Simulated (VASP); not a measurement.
# CaScB2 (P4/mmm) in VASP: density of states with optB86b-vdW+U

Aim: the density of states of CaScB2 with optB86b-vdW+U.

Everything below comes from runs of VASP 6.6.1. Logs are shortened: lines on timing, memory, paths and dates and some standing lists are left out, and cuts for length are marked.

## Step 1: The undisturbed crystal

Symmetry: P4/mmm, No. 123, tetragonal system. The conventional cell has a = 3.743 Å, b = 3.743 Å, c = 3.939 Å, α = 90.00°, β = 90.00°, γ = 90.00°. Ca (site symmetry 4/mmm) has 4 Sc at 2.65 Å and 8 B at 2.72 Å as nearest neighbours. Sc (site symmetry 4/mmm) has 4 Ca at 2.65 Å and 8 B at 2.72 Å as nearest neighbours. B (site symmetry mmm) has 4 B at 2.65 Å and 4 Ca at 2.72 Å and 4 Sc at 2.72 Å as nearest neighbours.

The cell was built by a generator and needn't be a form met in nature.

## Step 2: Density of states, optB86b-vdW+U (volume scaled by 1.04)

CaScB2.cif

```cif
data_CaScB2
_cell_length_a 3.79206305
_cell_length_b 3.79206305
_cell_length_c 3.99109283
_cell_angle_alpha 90.00000000
_cell_angle_beta 90.00000000
_cell_angle_gamma 90.00000000
_space_group_name_H-M_alt 'P4/mmm'
_space_group_name_Hall '-P 4 2'
_space_group_IT_number 123
loop_
_space_group_symop_operation_xyz
'x,y,z'
'-x,-y,-z'
'-y,x,z'
'y,-x,-z'
'-x,-y,z'
'x,y,-z'
'y,-x,z'
'-y,x,-z'
'x,-y,-z'
'-x,y,z'
'-y,-x,-z'
'y,x,z'
'-x,y,-z'
'x,-y,z'
'y,x,-z'
'-y,-x,z'
loop_
_atom_site_label
_atom_site_type_symbol
_atom_site_symmetry_multiplicity
_atom_site_Wyckoff_symbol
_atom_site_fract_x
_atom_site_fract_y
_atom_site_fract_z
_atom_site_occupancy
Ca1 Ca 1 c 0.5000000000 0.5000000000 0.0000000000 1
Sc1 Sc 1 a 0.0000000000 0.0000000000 0.0000000000 1
B1 B 2 e 0.5000000000 0.0000000000 0.5000000000 1
```

POSCAR

```
Ca Sc B 
 1.0000000000000000
     3.7920630499999999    0.0000000000000000    0.0000000000000000
     0.0000000000000000    3.7920630499999999    0.0000000000000000
     0.0000000000000000    0.0000000000000000    3.9910928299999999
 Ca  Sc  B  
   1   1   2
Cartesian
  1.8960315249999997  1.8960315249999997  0.0000000000000000
  0.0000000000000000  0.0000000000000000  0.0000000000000000
  1.8960315249999997  0.0000000000000000  1.9955464150000000
  0.0000000000000000  1.8960315249999997  1.9955464150000000
```

INCAR.step1

```
AGGAC = 0.0
ALGO = Normal
EDIFF = 1E-6
ENCUT = 520
GGA = MK
ISIF = 2
ISMEAR = 0
LASPH = True
LCHARG = True
LDAU = True
LDAUJ = 0 0 0
LDAUL = -1 2 -1
LDAUPRINT = 1
LDAUTYPE = 2
LDAUU = 0 3.5 0
LMAXMIX = 4
LREAL = False
LUSE_VDW = True
LWAVE = False
NBANDS = 22
NELM = 80
PARAM1 = 0.1234
PARAM2 = 1.0
PREC = Accurate
SIGMA = 0.05
```

KPOINTS.step1

```
k-points
0
Gamma
  7 7 7
```

INCAR.step2

```
AGGAC = 0.0
ALGO = Normal
EDIFF = 1E-6
ENCUT = 520
GGA = MK
ICHARG = 11
ISIF = 2
ISMEAR = -5
LASPH = True
LCHARG = False
LDAU = True
LDAUJ = 0 0 0
LDAUL = -1 2 -1
LDAUPRINT = 1
LDAUTYPE = 2
LDAUU = 0 3.5 0
LMAXMIX = 4
LORBIT = 10
LREAL = False
LUSE_VDW = True
LWAVE = False
NBANDS = 22
NEDOS = 1001
NELM = 80
PARAM1 = 0.1234
PARAM2 = 1.0
PREC = Accurate
SIGMA = 0.05
```

KPOINTS.step2

```
k-points
0
Gamma
  11 11 11
```

Potentials or basis: VASP PAW PBE potentials, release 64 (Ca_sv, Sc_sv, B).

Run with:

```console
$ ase convert -i cif -o vasp CaScB2.cif POSCAR
$ cat potpaw_PBE.64/Ca_sv/POTCAR potpaw_PBE.64/Sc_sv/POTCAR potpaw_PBE.64/B/POTCAR > POTCAR
$ cp INCAR.step1 INCAR
$ cp KPOINTS.step1 KPOINTS
$ mpirun -np 1 vasp_std > vasp.out
$ cp INCAR.step2 INCAR
$ cp KPOINTS.step2 KPOINTS
$ mpirun -np 1 vasp_std > vasp.out
```

OUTCAR:

```text
EDIFF = 1E-6
   ENCUT = 520
   GGA = MK
   ICHARG = 11
   ISIF = 2
   ISMEAR = -5
   LASPH = True
   LORBIT = 10
   LREAL = False
   NELM = 80
   PREC = Accurate

 ion  position               nearest neighbor table
   1  0.500  0.500  0.000-   2 2.68   2 2.68   2 2.68   2 2.68
   2  0.000  0.000  0.000-   1 2.68   1 2.68   1 2.68   1 2.68   4 2.75   3 2.75   4 2.75   4 2.75
                             4 2.75   3 2.75   3 2.75   3 2.75
   3  0.500  0.000  0.500-   2 2.75   2 2.75   2 2.75   2 2.75
   4  0.000  0.500  0.500-   2 2.75   2 2.75   2 2.75   2 2.75

  LATTYP: Found a simple tetragonal cell.
 ALAT       =     3.7920630500
 C/A-ratio  =     1.0524858836

  Lattice vectors:

 A1 = (   3.7920630500,   0.0000000000,   0.0000000000)
 A2 = (   0.0000000000,   3.7920630500,   0.0000000000)
 A3 = (   0.0000000000,   0.0000000000,   3.9910928300)

Analysis of symmetry for initial positions (statically):
=====================================================================
 Subroutine PRICEL returns:
 Original cell was already a primitive cell.

 Routine SETGRP: Setting up the symmetry group for a
 simple tetragonal supercell.

 Subroutine GETGRP returns: Found 16 space group operations
 (whereof 16 operations were pure point group operations)
 out of a pool of 16 trial point group operations.

The static configuration has the point symmetry D_4h.

Analysis of symmetry for dynamics (positions and initial velocities):
=====================================================================
 Subroutine PRICEL returns:
 Original cell was already a primitive cell.

 Routine SETGRP: Setting up the symmetry group for a
 simple tetragonal supercell.

 Subroutine GETGRP returns: Found 16 space group operations
 (whereof 16 operations were pure point group operations)
 out of a pool of 16 trial point group operations.

The dynamic configuration has the point symmetry D_4h.

 Subroutine INISYM returns: Found 16 space group operations
 (whereof 16 operations are pure point group operations),
 and found     1 'primitive' translations

----------------------------------------------------------------------------------------

                                     Primitive cell

  volume of cell :      57.3909

  direct lattice vectors                    reciprocal lattice vectors
     3.792063050  0.000000000  0.000000000     0.263708695  0.000000000  0.000000000
     0.000000000  3.792063050  0.000000000     0.000000000  0.263708695  0.000000000
     0.000000000  0.000000000  3.991092830     0.000000000  0.000000000  0.250557941

  length of vectors
     3.792063050  3.792063050  3.991092830     0.263708695  0.263708695  0.250557941

  position of ions in fractional coordinates (direct lattice)
     0.500000000  0.500000000  0.000000000
     0.000000000  0.000000000  0.000000000
     0.500000000  0.000000000  0.500000000
     0.000000000  0.500000000  0.500000000

  ion indices of the primitive-cell ions
   primitive index   ion index
                 1           1
                 2           2
                 3           3
                 4           4

----------------------------------------------------------------------------------------

 KPOINTS: k-points

Automatic generation of k-mesh.
 Grid dimensions read from file:
 generate k-points for:   11   11   11

 Generating k-lattice:

  Cartesian coordinates                     Fractional coordinates (reciprocal lattice)
     0.023973518  0.000000000  0.000000000     0.090909091  0.000000000  0.000000000
     0.000000000  0.023973518  0.000000000     0.000000000  0.090909091  0.000000000
     0.000000000  0.000000000  0.022777995     0.000000000  0.000000000  0.090909091

  Length of vectors
     0.023973518  0.023973518  0.022777995

[... 57 lines left out ...]
   EDIFFG = 0.1E-04   stopping-criterion for IOM
   NSW    =      0    number of steps for IOM
   IBRION =     -1    ionic relax: 0-MD 1-quasi-New 2-CG
   NFREE  =      0    steps in history (QN), initial steepest desc. (CG)
   ISIF   =      2    stress and relaxation
   ISYM   =      2    0-nonsym 1-usesym 2-fastsym
   POTIM  = 0.5000    time-step for ionic-motion
   TEBEG  =    0.0;   TEEND  =   0.0 temperature during run
   PSTRESS=    0.0 pullay stress
   NELECT =      27.0000    total number of electrons
   NUPDOWN=      -1.0000    fix difference up-down
   EMIN   =  10.00;   EMAX   =-10.00  energy-range for DOS
   EFERMI =   0.00;   METHOD = LEGACY
   ISMEAR =    -5;   SIGMA  =   0.05  broadening in eV -4-tet -1-fermi 0-gaus
   EFERMI_NEDOS =   21; number of points for ismear=-14 and -15
   IALGO  =     38    algorithm
   IMIX   =      4    mixing-type and parameters
     AMIX     =   0.40;   BMIX     =  1.00
     AMIX_MAG =   1.60;   BMIX_MAG =  1.00
  volume/ion in A,a.u.               =      14.35        96.82
  Fermi-wavevector in a.u.,A,eV,Ry     =   1.273254  2.406102 22.057441  1.621176
  Thomas-Fermi vector in A             =   2.406088
   LORBIT       =     10    0 simple, 1 ext, 2 COOP (PROOUT), +10 PAW based schemes
 LDA+U is selected, type is set to LDAUTYPE =  2
   angular momentum for each species LDAUL =    -1    2   -1
   U (eV)           for each species LDAUU =   0.0  3.5  0.0
   J (eV)           for each species LDAUJ =   0.0  0.0  0.0
   GGA     = MK    functional components
   LHFCALC =     F    Hartree Fock is set to
   AEXX    =    0.0000 exact exchange contribution
   IVDW_NL    =     1    kernel type
   BPARAM     = 6.3000
   IVDW    =     0    specifies the selected vdW correction
   LEPSILON=     F    determine dielectric tensor
   LRPA    =     F    only Hartree local field effects (RPA)
 non-spin polarized calculation
 Fermi weights with tetrahedron method with Bloechl corrections
  energy-cutoff  :      520.00
  volume of cell :       57.39
 maximum number of plane-waves:      1565

atom =   2  type =  2  l = 2

 onsite density matrix

spin component  1

  0.0211  0.0000  0.0000  0.0000  0.0000
  0.0000  0.1399 -0.0000  0.0000 -0.0000
  0.0000 -0.0000  0.0426  0.0000  0.0000
  0.0000  0.0000  0.0000  0.1399  0.0000
  0.0000 -0.0000  0.0000  0.0000  0.1451

spin component  2

  0.0211  0.0000  0.0000  0.0000  0.0000
  0.0000  0.1399 -0.0000  0.0000 -0.0000
  0.0000 -0.0000  0.0426  0.0000  0.0000
  0.0000  0.0000  0.0000  0.1399  0.0000
  0.0000 -0.0000  0.0000  0.0000  0.1451

 occupancies and eigenvectors

  o =  0.0211  v =  1.0000  0.0000  0.0000  0.0000  0.0000  0.0000  0.0000  0.0000  0.0000  0.0000      0.0000  0.0000  0.0000  0.0000  0.0000  0.0000  0.0000  0.0000  0.0000  0.0000
  o =  0.0211  v =  0.0000  0.0000  0.0000  0.0000  0.0000  1.0000  0.0000  0.0000  0.0000  0.0000      0.0000  0.0000  0.0000  0.0000  0.0000  0.0000  0.0000  0.0000  0.0000  0.0000
  o =  0.0426  v =  0.0000  0.0000 -1.0000 -0.0000 -0.0000  0.0000  0.0000  0.0000  0.0000  0.0000      0.0000  0.0000  0.0000  0.0000  0.0000  0.0000  0.0000  0.0000  0.0000  0.0000
  o =  0.0426  v =  0.0000  0.0000  0.0000  0.0000  0.0000  0.0000  0.0000 -1.0000 -0.0000 -0.0000      0.0000  0.0000  0.0000  0.0000  0.0000  0.0000  0.0000  0.0000  0.0000  0.0000
  o =  0.1399  v =  0.0000  0.0000  0.0000  0.0000  0.0000  0.0000 -0.4541  0.0000 -0.8910 -0.0000      0.0000  0.0000  0.0000  0.0000  0.0000  0.0000  0.0000  0.0000  0.0000  0.0000
  o =  0.1399  v =  0.0000 -0.4541  0.0000 -0.8910 -0.0000  0.0000  0.0000  0.0000  0.0000  0.0000      0.0000  0.0000  0.0000  0.0000  0.0000  0.0000  0.0000  0.0000  0.0000  0.0000
  o =  0.1399  v =  0.0000  0.0000  0.0000  0.0000  0.0000  0.0000  0.8910 -0.0000 -0.4541  0.0000      0.0000  0.0000  0.0000  0.0000  0.0000  0.0000  0.0000  0.0000  0.0000  0.0000
  o =  0.1399  v =  0.0000  0.8910 -0.0000 -0.4541  0.0000  0.0000  0.0000  0.0000  0.0000  0.0000      0.0000  0.0000  0.0000  0.0000  0.0000  0.0000  0.0000  0.0000  0.0000  0.0000
  o =  0.1451  v =  0.0000  0.0000  0.0000  0.0000  0.0000  0.0000  0.0000 -0.0000  0.0000 -1.0000      0.0000  0.0000  0.0000  0.0000  0.0000  0.0000  0.0000  0.0000  0.0000  0.0000
  o =  0.1451  v =  0.0000  0.0000 -0.0000  0.0000 -1.0000  0.0000  0.0000  0.0000  0.0000  0.0000      0.0000  0.0000  0.0000  0.0000  0.0000  0.0000  0.0000  0.0000  0.0000  0.0000

 number of electron      27.0000000 magnetization

 Free energy of the ion-electron system (eV)
  ---------------------------------------------------
  ext. energy  EPLUGINS =         0.00000000
  ---------------------------------------------------
  free energy    TOTEN  =       -11.17308689 eV

  energy without entropy =      -11.17308689  energy(sigma->0) =      -11.17308689

 E-fermi :   5.1326     XC(G=0): -10.9077

 val. band max:        5.1893189726   @ k =   0.4545   0.0000   0.1818
 cond. band min:       5.0556342446   @ k =   0.1818   0.1818   0.0000
 fundamental gap:     -0.1336847281
 Fermi energy:         5.1326171902

 k-point     1 :       0.0000    0.0000    0.0000
  band No.  band energies     occupation
      1     -45.5224      2.00000
      2     -34.8404      2.00000
      3     -24.3838      2.00000
      4     -24.3838      2.00000
      5     -23.9999      2.00000
      6     -16.1500      2.00000
[... 589 lines left out ...]
     21       9.4534      0.00000
     22       9.8800      0.00000

 [... further k-points ...]

------------------------ aborting loop because EDIFF is reached ----------------------------------------

  FORCE on cell =-STRESS in cart. coord.  units (eV):
  Direction    XX          YY          ZZ          XY          YZ          ZX
  --------------------------------------------------------------------------------------
  -------------------------------------------------------------------------------------
  Total        4.7395344      4.7395344     -8.2895987      0.0000000      0.0000000     -0.0000000
  in kB      132.3132490    132.3132490   -231.4201456      0.0000000      0.0000000     -0.0000000
  external PRESSURE =      11.0687841 kB  Pullay stress =       0.0000000 kB

 VOLUME and BASIS-vectors are now :
 -----------------------------------------------------------------------------
  energy-cutoff  :      520.00
  volume of cell :       57.39
      direct lattice vectors                 reciprocal lattice vectors
     3.792063050  0.000000000  0.000000000     0.263708695  0.000000000  0.000000000
     0.000000000  3.792063050  0.000000000     0.000000000  0.263708695  0.000000000
     0.000000000  0.000000000  3.991092830     0.000000000  0.000000000  0.250557941

 POSITION                                       TOTAL-FORCE (eV/Angst)
 -----------------------------------------------------------------------------------
      1.89603      1.89603      0.00000         0.000000      0.000000      0.000000
      0.00000      0.00000      0.00000         0.000000      0.000000      0.000000
      1.89603      0.00000      1.99555         0.000000      0.000000      0.000000
      0.00000      1.89603      1.99555         0.000000      0.000000      0.000000
 -----------------------------------------------------------------------------------
    total drift:                               -0.000000      0.000000     -0.000000

  FREE ENERGIE OF THE ION-ELECTRON SYSTEM (eV)
  ---------------------------------------------------
  free  energy   TOTEN  =       -11.1730868902 eV

  energy  without entropy=      -11.1730868902  energy(sigma->0) =      -11.17308689

Total vdW correction in eV:      3.6677191

 total charge

# of ion       s       p       d       tot
------------------------------------------
    1        2.077   5.884   0.480   8.440
    2        2.235   6.166   0.968   9.368
    3        0.697   0.851   0.000   1.548
    4        0.697   0.851   0.000   1.548
--------------------------------------------------
tot          5.705  13.752   1.448  20.904
```

Run time: 4.6 min. Hardware: 1 thread of Intel Xeon Platinum 8375C at 2.90GHz (Ice Lake), shared host; peak memory 0.45 GiB.

What came out:

```yaml
Valence_electrons_inside_the_program's_atomic_spheres: Ca 8.44; Sc 9.37; B 1.55
```

Levels at points of the mesh, in eV from the Fermi level:
| k point | band 10 | band 11 | band 12 | band 13 | band 14 | band 15 | band 16 | band 17 | band 18 | band 19 |
| --- | --- | --- | --- | --- | --- | --- | --- | --- | --- | --- |
| (0.00, 0.00, 0.00) | -4.14 | -0.75 | -0.71 | -0.70 | -0.70 | 0.27 | 1.42 | 1.42 | 2.43 | 2.54 |

States per cell in windows of 1 eV (zero at the Fermi level; states under -8 eV left out):
| from (eV) | total | Sc2_d | Ca1_d | B3_p | B4_p | B3_s | B4_s |
| --- | --- | --- | --- | --- | --- | --- | --- |
| -8.0 | 0.84 | 0.01 | 0.00 | 0.01 | 0.01 | 0.13 | 0.13 |
| -7.0 | 0.93 | 0.02 | 0.02 | 0.01 | 0.01 | 0.15 | 0.15 |
| -6.0 | 1.22 | 0.05 | 0.03 | 0.02 | 0.02 | 0.21 | 0.21 |
| -5.0 | 0.69 | 0.05 | 0.03 | 0.02 | 0.02 | 0.09 | 0.09 |
| -4.0 | 0.53 | 0.03 | 0.02 | 0.05 | 0.05 | 0.02 | 0.02 |
| -3.0 | 2.13 | 0.20 | 0.10 | 0.23 | 0.23 | 0.01 | 0.01 |
| -2.0 | 3.32 | 0.47 | 0.21 | 0.38 | 0.38 | 0.02 | 0.02 |
| -1.0 | 1.11 | 0.15 | 0.07 | 0.13 | 0.13 | 0.02 | 0.02 |
| 0.0 | 2.21 | 0.69 | 0.33 | 0.14 | 0.14 | 0.03 | 0.03 |
| 1.0 | 2.58 | 1.08 | 0.38 | 0.11 | 0.11 | 0.03 | 0.03 |
| 2.0 | 3.27 | 1.87 | 0.22 | 0.11 | 0.11 | 0.05 | 0.05 |
| 3.0 | 3.58 | 1.58 | 0.39 | 0.22 | 0.22 | 0.06 | 0.06 |
| 4.0 | 3.30 | 0.88 | 0.71 | 0.26 | 0.26 | 0.08 | 0.08 |
| 5.0 | 1.96 | 0.33 | 0.79 | 0.13 | 0.13 | 0.03 | 0.03 |
| 6.0 | 0.18 | 0.02 | 0.05 | 0.01 | 0.01 | 0.01 | 0.01 |
| 7.0 | 0.00 | 0.00 | 0.00 | 0.00 | 0.00 | 0.00 | 0.00 |

Eigenvalues of the final occupation matrices:
| site | spin | trace | eigenvalues |
| --- | --- | --- | --- |
| site 2 d | 1 | 0.49 | 0.02 0.04 0.14 0.14 0.15 |
| site 2 d | 2 | 0.49 | 0.02 0.04 0.14 0.14 0.15 |

Caveat: the PAW data sets were made with another functional, which shifts forces and pressure a little; U without spin polarisation on a metal has little footing; the U is typed as a test and isn't derived for this compound; tetrahedron occupations give inexact forces and stress in metals.
